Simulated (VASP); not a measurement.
# CdIr (CdIr in the L11 ordering) (R-3m) in VASP: a series of runs, part 2 of 2

VASP 6.6.1. Earlier steps stand in the parts before.

### 4 Relaxation of cell and atoms, PBEsol

The input, INCAR:

```
SYSTEM = CdIr
PREC     = Accurate       ! precision mode
ENCUT    = 600            ! plane-wave cutoff, eV
EDIFF    = 1E-6           ! SCF threshold, eV
ISMEAR   = 0              ! smearing method
SIGMA    = 0.1            ! smearing width, eV
LREAL    = .FALSE.        ! projectors in reciprocal space
LASPH    = .TRUE.         ! aspherical terms in the spheres
NELM     = 100            ! most SCF steps
ALGO     = Normal         ! electronic algorithm
ISIF     = 3              ! what is computed and relaxed
LWAVE    = .FALSE.        ! write WAVECAR
LCHARG   = .FALSE.        ! write CHGCAR
GGA      = PS             ! functional
IBRION   = 2              ! ionic algorithm
NSW      = 100            ! ionic steps
EDIFFG   = -0.005         ! ionic threshold
```

The input, KPOINTS:

```
Automatic mesh
0
G
  12 12 12
  0 0 0
```

The input, POSCAR:

```
CdIr
1.0
    3.9726354592      1.9549101789      1.9549101789
    1.9549101789      3.9726354592      1.9549101789
    1.9549101789      1.9549101789      3.9726354592
Cd Ir
1 1
Direct
    0.0000000000      0.0000000000      0.0000000000
    0.5000000000      0.5000000000      0.5000000000
```

Run with:

```sh
$ cat potpaw_PBE.64/Cd/POTCAR potpaw_PBE.64/Ir/POTCAR > POTCAR
$ mpirun -np 1 vasp_std > vasp.out
```

Wall time 3.7 min (1 thread of Intel Xeon 6975P-C (Granite Rapids), shared host); peak memory 0.35 GiB.

The run converged. Its results:

```
Free energy                            : -10.5784 eV
Relaxed volume                         : 16.14 Å³/atom
Relaxed cell                           : a = 4.852 Å, b = 4.852 Å, c = 4.852 Å, α = 34.25°, β = 34.25°, γ = 34.25°
Space group after relaxing (to 0.05 Å) : R-3m (No. 166)
Energy gained by relaxing              : 0.3 meV/atom
Ionic steps                            : 5
Pressure after relaxing                : 0.0 GPa
```

Step by step:
```tsv
step	energy change (eV)	largest force (eV/Å)	pressure (GPa)	volume (Å³)
1	0.0000	0.0000	1.13	32.09
2	0.0016	0.0000	-2.10	32.62
3	-0.0007	0.0000	0.00	32.27
4	-0.0007	0.0000	-0.03	32.28
5	-0.0007	0.0000	-0.02	32.28
```

Final structure:
```yaml
crystal:
  lattice:
    - [3.98180, 1.96103, 1.96103]
    - [1.96103, 3.98180, 1.96103]
    - [1.96103, 1.96103, 3.98180]
  atoms:
    - { symbol: Cd, position: [0.00000, 0.00000, 0.00000] }
    - { symbol: Ir, position: [0.50000, 0.50000, 0.50000] }
```

Levels at points of the mesh, in eV from the Fermi level:
```csv
k point,band 8,band 9,band 10,band 11,band 12,band 13
"(0.00, 0.00, 0.00)",-2.15,-2.15,-1.28,0.01,0.01,4.11
"(0.50, 0.00, 0.00)",-3.13,-1.08,-0.88,1.29,2.82,5.01
"(0.50, 0.50, 0.00)",-1.91,-0.88,-0.51,0.84,1.30,4.16
"(0.50, 0.50, 0.50)",-3.33,-2.29,-2.29,-0.22,-0.22,10.63
```

Caveat: the PAW data sets were made with another functional, which shifts forces and pressure a little; spin-orbit coupling is left out, which moves the levels of the heavy elements.

### 5 Relaxation of cell and atoms, PBEsol

The input, INCAR:

```
SYSTEM = CdIr
PREC     = Accurate       ! precision mode
ENCUT    = 600            ! plane-wave cutoff, eV
EDIFF    = 1E-6           ! SCF threshold, eV
ISMEAR   = 1              ! smearing method
SIGMA    = 0.2            ! smearing width, eV
LREAL    = .FALSE.        ! projectors in reciprocal space
LASPH    = .TRUE.         ! aspherical terms in the spheres
NELM     = 80             ! most SCF steps
ALGO     = Normal         ! electronic algorithm
ISIF     = 3              ! what is computed and relaxed
LWAVE    = .FALSE.        ! write WAVECAR
LCHARG   = .FALSE.        ! write CHGCAR
GGA      = PS             ! functional
IBRION   = 2              ! ionic algorithm
NSW      = 80             ! ionic steps
EDIFFG   = -0.001         ! ionic threshold
```

The input, KPOINTS:

```
regular mesh
0
G
  12 12 12
  0 0 0
```

The input, POSCAR:

```
CdIr
1.0
    3.9695501404      1.9510475851      1.9510475851
    1.9510475851      3.9695501404      1.9510475851
    1.9510475851      1.9510475851      3.9695501404
Cd Ir
1 1
Direct
    0.0000000000      0.0000000000      0.0000000000
    0.5000000000      0.5000000000      0.5000000000
```

Run with:

```sh
$ cat potpaw_PBE.64/Cd/POTCAR potpaw_PBE.64/Ir/POTCAR > POTCAR
$ mpirun -np 1 vasp_std > vasp.out
```

It took 5.4 min on 1 thread of Intel Xeon 6975P-C (Granite Rapids), shared host; peak memory 0.35 GiB.

Results (log left out):

```yaml
Free_energy: -10.5750 eV
Relaxed_volume: 16.13 Å³/atom
Relaxed_cell: a = 4.853 Å, b = 4.853 Å, c = 4.853 Å, α = 34.24°, β = 34.24°, γ = 34.24°
Space_group_after_relaxing_to_0.05_Å: R-3m (No. 166)
Energy_gained_by_relaxing: 0.5 meV/atom
Ionic_steps: 5
Pressure_after_relaxing: 0.0 GPa
```

The path:
```csv
step,energy change (eV),largest force (eV/Å),pressure (GPa),volume (Å³)
1,0.0000,0.0000,1.25,32.07
2,0.0020,0.0000,-2.34,32.65
3,-0.0009,0.0000,-0.04,32.28
4,-0.0009,0.0000,-0.02,32.27
5,-0.0009,0.0000,0.00,32.27
```

Final structure:
```
CELL_PARAMETERS angstrom
3.98191 1.96154 1.96154
1.96154 3.98191 1.96154
1.96154 1.96154 3.98191
ATOMIC_POSITIONS crystal
Cd 0.00000 0.00000 0.00000
Ir 0.50000 0.50000 0.50000
```

Levels at points of the mesh, in eV from the Fermi level:
| k point | band 7 | band 8 | band 9 | band 10 | band 11 | band 12 | band 13 | band 14 |
| --- | --- | --- | --- | --- | --- | --- | --- | --- |
| (0.00, 0.00, 0.00) | -4.70 | -2.16 | -2.16 | -1.28 | 0.01 | 0.01 | 4.11 | 14.24 |
| (0.50, 0.00, 0.00) | -4.54 | -3.13 | -1.08 | -0.87 | 1.29 | 2.82 | 5.01 | 6.89 |
| (0.50, 0.50, 0.00) | -3.77 | -1.91 | -0.88 | -0.51 | 0.84 | 1.30 | 4.16 | 6.96 |
| (0.50, 0.50, 0.50) | -7.32 | -3.33 | -2.30 | -2.30 | -0.22 | -0.22 | 10.63 | 12.72 |

Caveat: the PAW data sets were made with another functional, which shifts forces and pressure a little; spin-orbit coupling is left out, which moves the levels of the heavy elements.

### 6 The runs side by side

| task | cell | cutoff (eV) | smearing | gap on the mesh (eV) | pressure (GPa) | relaxed volume (Å³/atom) |
| --- | --- | --- | --- | --- | --- | --- |
| single point | a = 4.834 Å, angles 34.3°, 2 atoms | 520 | gaussian 0.1 eV | none | 1.4 | - |
| single point | a = 4.834 Å, angles 34.3°, 2 atoms | 520 | methfessel-paxton 0.2 eV | none | 1.4 | - |
| relaxation of cell and atoms | relaxed from a = 4.840 Å, angles 34.3°, 2 atoms | 600 | gaussian 0.1 eV | none | 0.0 | 16.14 |
| relaxation of cell and atoms | relaxed from a = 4.834 Å, angles 34.3°, 2 atoms | 600 | methfessel-paxton 0.2 eV | none | 0.0 | 16.13 |

Alike in all rows: level PBEsol; potentials or basis VASP PAW PBE potentials, release 64 (Cd, Ir); no spin polarisation; k mesh 12 × 12 × 12.

Caveats: the PAW data sets were made with another functional, which shifts forces and pressure a little; spin-orbit coupling is left out, which moves the levels of the heavy elements.

Absolute energies hang on the potentials; compare differences alone.
